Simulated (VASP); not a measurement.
Level of theory: PBE GGA, VASP's PBE PAW potentials (set 64) (plane waves; VASP 6.6.1).

A VASP calculation is set up with these files.

### KPOINTS
```
Automatic
0
Gamma
  5 5 1
```

POSCAR:
```
KCl(100) slab
1.0
  4.5122265310   0.0000000000   0.0000000000
  0.0000000000   4.5122265310   0.0000000000
  0.0000000000   0.0000000000  34.3613651738
Cl K
6 6
Cart
  0.0000000000   2.2561132655   9.2041039982
  0.0000000000   2.2561132655  15.5853531246
  2.2561132655   0.0000000000  12.3947285614
  0.0000000000   2.2561132655  21.9666366124
  2.2561132655   0.0000000000  18.7760120492
  2.2561132655   0.0000000000  25.1572611756
  2.2561132655   0.0000000000   9.2041039982
  0.0000000000   2.2561132655  12.3947285614
  2.2561132655   0.0000000000  15.5853531246
  0.0000000000   2.2561132655  18.7760120492
  2.2561132655   0.0000000000  21.9666366124
  0.0000000000   2.2561132655  25.1572611756
```

**INCAR**
```
# general
SYSTEM  =  KCl(100) slab
PREC    =  Normal
ENCUT   =  400
LREAL   =  .False.   # projection in real space or not
LASPH   =  .True.   # aspherical one-centre terms

# electronic loop
EDIFF   =  1E-5   # SCF stop (eV)
NELM    =  100   # most electronic steps
NELMIN  =  4
ALGO    =  Normal

# smearing
ISMEAR  =  0   # Gaussian
SIGMA   =  0.05

# functional
GGA     =  PE   # PBE

# ions
IBRION  =  2   # conjugate gradients
NSW     =  50   # most ionic steps
ISIF    =  2   # forces and stress, cell fixed
EDIFFG  =  -0.03

# output
LWAVE   =  .True.
LCHARG  =  .False.

# other
LDIPOL  =  .True.
IDIPOL  =  3
DIPOL   =  0.5 0.5 0.5
```

POTCAR, in this order: Cl K_sv (PBE.64 set). Program: vasp_std.

The resulting files:

### OSZICAR
```
       N       E                     dE             d eps       ncg     rms          rms(c)
DAV:   1     0.750820814366E+03    0.75082E+03   -0.36272E+04   788   0.112E+03
DAV:   2     0.507204215149E+02   -0.70010E+03   -0.68702E+03   914   0.314E+02
DAV:   3    -0.392132486949E+02   -0.89934E+02   -0.89657E+02   896   0.928E+01
DAV:   4    -0.425391043738E+02   -0.33259E+01   -0.33205E+01   880   0.222E+01
DAV:   5    -0.428812142403E+02   -0.34211E+00   -0.34206E+00  1248   0.461E+00    0.773E+00
DAV:   6    -0.407687099352E+02    0.21125E+01   -0.46952E+00   790   0.548E+00    0.622E+00
DAV:   7    -0.405676966597E+02    0.20101E+00   -0.95245E-01   912   0.257E+00    0.451E+00
DAV:   8    -0.405647039560E+02    0.29927E-02   -0.22717E-01   864   0.214E+00    0.914E-01
DAV:   9    -0.405610585575E+02    0.36454E-02   -0.63473E-02   920   0.796E-01    0.319E-01
DAV:  10    -0.405590368067E+02    0.20218E-02   -0.84615E-03   888   0.347E-01    0.181E-01
DAV:  11    -0.405537951625E+02    0.52416E-02   -0.12073E-02   792   0.410E-01    0.101E-01
DAV:  12    -0.405541190220E+02   -0.32386E-03   -0.17209E-03   824   0.144E-01    0.803E-02
DAV:  13    -0.405543816080E+02   -0.26259E-03   -0.20283E-04   960   0.514E-02    0.557E-02
DAV:  14    -0.405557975836E+02   -0.14160E-02   -0.13706E-03   768   0.165E-01    0.452E-02
DAV:  15    -0.405562617128E+02   -0.46413E-03   -0.32368E-04   824   0.650E-02    0.247E-02
DAV:  16    -0.405570148539E+02   -0.75314E-03   -0.11515E-04   759   0.471E-02    0.177E-02
DAV:  17    -0.405572625550E+02   -0.24770E-03   -0.27834E-05   728   0.200E-02    0.193E-02
DAV:  18    -0.405572749580E+02   -0.12403E-04   -0.18086E-06   487   0.561E-03    0.169E-02
DAV:  19    -0.405575169184E+02   -0.24196E-03   -0.11005E-05   535   0.117E-02    0.136E-02
DAV:  20    -0.405578392282E+02   -0.32231E-03   -0.35560E-05   536   0.203E-02    0.149E-02
DAV:  21    -0.405578727514E+02   -0.33523E-04   -0.14064E-05   584   0.124E-02    0.573E-03
DAV:  22    -0.405578869583E+02   -0.14207E-04   -0.17368E-06   496   0.480E-03    0.401E-03
DAV:  23    -0.405579223945E+02   -0.35436E-04   -0.19282E-06   472   0.441E-03    0.318E-03
DAV:  24    -0.405579578270E+02   -0.35432E-04   -0.33038E-06   504   0.485E-03    0.286E-03
DAV:  25    -0.405579690142E+02   -0.11187E-04   -0.56567E-07   493   0.290E-03    0.304E-03
DAV:  26    -0.405579758469E+02   -0.68327E-05   -0.25856E-07   477   0.161E-03
   1 F= -.40557976E+02 E0= -.40557976E+02  d E =-.405580E+02
       N       E                     dE             d eps       ncg     rms          rms(c)
DAV:   1    -0.405584353810E+02   -0.46637E-03   -0.79198E-02   760   0.838E-01    0.785E-02
DAV:   2    -0.405586484359E+02   -0.21305E-03   -0.24400E-03   783   0.192E-01    0.367E-02
DAV:   3    -0.405586443968E+02    0.40391E-05   -0.89504E-05   696   0.271E-02    0.250E-02
DAV:   4    -0.405586396899E+02    0.47069E-05   -0.11619E-05   527   0.171E-02
   2 F= -.40558640E+02 E0= -.40558640E+02  d E =-.663843E-03
       N       E                     dE             d eps       ncg     rms          rms(c)
DAV:   1    -0.405581857170E+02    0.45868E-03   -0.70969E-01   713   0.251E+00    0.230E-01
DAV:   2    -0.405600864214E+02   -0.19007E-02   -0.21791E-02   783   0.574E-01    0.111E-01
DAV:   3    -0.405600695655E+02    0.16856E-04   -0.83210E-04   928   0.822E-02    0.766E-02
DAV:   4    -0.405600152013E+02    0.54364E-04   -0.99124E-05   791   0.488E-02    0.512E-02
DAV:   5    -0.405600027243E+02    0.12477E-04   -0.74516E-05   704   0.441E-02    0.209E-02
DAV:   6    -0.405600145162E+02   -0.11792E-04   -0.27194E-05   568   0.259E-02    0.735E-03
DAV:   7    -0.405600217832E+02   -0.72670E-05   -0.55929E-06   504   0.122E-02
   3 F= -.40560022E+02 E0= -.40560022E+02  d E =-.204594E-02
       N       E                     dE             d eps       ncg     rms          rms(c)
DAV:   1    -0.405528339746E+02    0.71805E-02   -0.28531E+00   684   0.504E+00    0.471E-01
DAV:   2    -0.405606014641E+02   -0.77675E-02   -0.88284E-02   799   0.115E+00    0.221E-01
DAV:   3    -0.405605694323E+02    0.32032E-04   -0.33320E-03   928   0.164E-01    0.151E-01
DAV:   4    -0.405603702076E+02    0.19922E-03   -0.40343E-04   848   0.962E-02    0.101E-01
DAV:   5    -0.405603218861E+02    0.48321E-04   -0.27368E-04   792   0.850E-02    0.407E-02
DAV:   6    -0.405603438966E+02   -0.22010E-04   -0.90266E-05   840   0.494E-02    0.137E-02
DAV:   7    -0.405603688083E+02   -0.24912E-04   -0.16740E-05   552   0.248E-02    0.106E-02
DAV:   8    -0.405604126776E+02   -0.43869E-04   -0.13446E-05   528   0.286E-02    0.425E-03
DAV:   9    -0.405604327578E+02   -0.20080E-04   -0.13879E-05   550   0.133E-02    0.454E-03
DAV:  10    -0.405604888807E+02   -0.56123E-04   -0.12760E-05   510   0.226E-02    0.235E-03
DAV:  11    -0.405605077621E+02   -0.18881E-04   -0.81088E-06   528   0.938E-03    0.157E-03
DAV:  12    -0.405605140377E+02   -0.62756E-05   -0.16346E-06   456   0.475E-03
   4 F= -.40560514E+02 E0= -.40560514E+02  d E =-.253819E-02
       N       E                     dE             d eps       ncg     rms          rms(c)
DAV:   1    -0.405598297696E+02    0.67799E-03   -0.35783E-01   706   0.182E+00    0.169E-01
DAV:   2    -0.405608001729E+02   -0.97040E-03   -0.11058E-02   759   0.411E-01    0.776E-02
DAV:   3    -0.405607911535E+02    0.90195E-05   -0.42894E-04   920   0.589E-02    0.523E-02
DAV:   4    -0.405607662922E+02    0.24861E-04   -0.49469E-05   623   0.342E-02    0.353E-02
DAV:   5    -0.405607564206E+02    0.98715E-05   -0.33210E-05   568   0.296E-02
   5 F= -.40560756E+02 E0= -.40560756E+02  d E =-.278057E-02
```

File OUTCAR:
```
------------------------ aborting loop because EDIFF is reached ----------------------------------------
  FORCE on cell =-STRESS in cart. coord.  units (eV):
  Direction    XX          YY          ZZ          XY          YZ          ZX
  --------------------------------------------------------------------------------------
  Total       -0.7427536     -0.7427536     -0.1095477      0.0000000      0.0000000      0.0000000
  in kB       -1.7009953     -1.7009953     -0.2508776      0.0000000      0.0000000      0.0000000
  external PRESSURE =      -1.2176227 kB  Pullay stress =       0.0000000 kB
  volume of cell :      699.60
      direct lattice vectors                 reciprocal lattice vectors
     4.512226531  0.000000000  0.000000000     0.221620079  0.000000000  0.000000000
     0.000000000  4.512226531  0.000000000     0.000000000  0.221620079  0.000000000
     0.000000000  0.000000000 34.361365174     0.000000000  0.000000000  0.029102453
  FREE ENERGIE OF THE ION-ELECTRON SYSTEM (eV)
  ---------------------------------------------------
  free  energy   TOTEN  =       -40.5607564206 eV

  energy  without entropy=      -40.5607564206  energy(sigma->0) =      -40.56075642

 reached required accuracy - stopping structural energy minimisation
```
(Selected blocks of OUTCAR.)

CONTCAR:
```
KCl(100) slab
   1.00000000000000
     4.5122265309999996    0.0000000000000000    0.0000000000000000
     0.0000000000000000    4.5122265309999996    0.0000000000000000
     0.0000000000000000    0.0000000000000000   34.3613651738000030
  Cl              K
     6     6
Direct
     0.0000000000000000    0.5000000000000000    0.2673827223028623
     0.0000000000000000    0.5000000000000000    0.4535900377208598
     0.5000000000000000    0.0000000000000000    0.3604669944503363
     0.0000000000000000    0.5000000000000000    0.6395330055496637
     0.5000000000000000    0.0000000000000000    0.5464099622791402
     0.5000000000000000    0.0000000000000000    0.7326172776971377
     0.5000000000000000    0.0000000000000000    0.2686166121689317
     0.0000000000000000    0.5000000000000000    0.3605808741943423
     0.5000000000000000    0.0000000000000000    0.4535863620945387
     0.0000000000000000    0.5000000000000000    0.5464136379054613
     0.5000000000000000    0.0000000000000000    0.6394191258056577
     0.0000000000000000    0.5000000000000000    0.7313833878310683
```

**OUTCAR**
```
 val. band max:       -3.8148282367   @ k =   0.0000   0.0000   0.0000

 cond. band min:       1.0928744367   @ k =   0.0000   0.0000   0.0000


 Fermi energy:        -3.5504161793

 k-point     1 :       0.0000    0.0000    0.0000
  band No.  band energies     occupation
      1     -31.4088      2.00000
      2     -31.4088      2.00000
      3     -31.2386      2.00000
      4     -31.2332      2.00000
      5     -31.1993      2.00000
      6     -31.1992      2.00000
      7     -16.0459      2.00000
      8     -16.0307      2.00000
      9     -16.0190      2.00000
     10     -15.9604      2.00000
     11     -15.7305      2.00000
     12     -15.7286      2.00000
     13     -14.9321      2.00000
     14     -14.9261      2.00000
     15     -14.8650      2.00000
     16     -14.8650      2.00000
     17     -14.8650      2.00000
     18     -14.8650      2.00000
     19     -14.7445      2.00000
     20     -14.7383      2.00000
     21     -14.7383      2.00000
     22     -14.7167      2.00000
     23     -14.7167      2.00000
     24     -14.6865      2.00000
     25     -14.6865      2.00000
     26     -14.6844      2.00000
     27     -14.6844      2.00000
     28     -14.6642      2.00000
     29     -14.6426      2.00000
     30     -14.6161      2.00000
     31      -4.5767      2.00000
     32      -4.5564      2.00000
     33      -4.4271      2.00000
     34      -4.2048      2.00000
     35      -4.1322      2.00000
     36      -4.1322      2.00000
     37      -4.0893      2.00000
     38      -4.0893      2.00000
     39      -4.0288      2.00000
     40      -4.0288      2.00000
     41      -3.9854      2.00000
     42      -3.9650      2.00000
     43      -3.9650      2.00000
     44      -3.9136      2.00000
     45      -3.8157      2.00000
     46      -3.8157      2.00000
     47      -3.8148      2.00000
     48      -3.8148      2.00000
     49       1.0929      0.00000
     50       1.2214      0.00000
     51       1.5996      0.00000
...
```

The cell is a thin slab with vacuum, built from KCl (rock salt): (100) face.
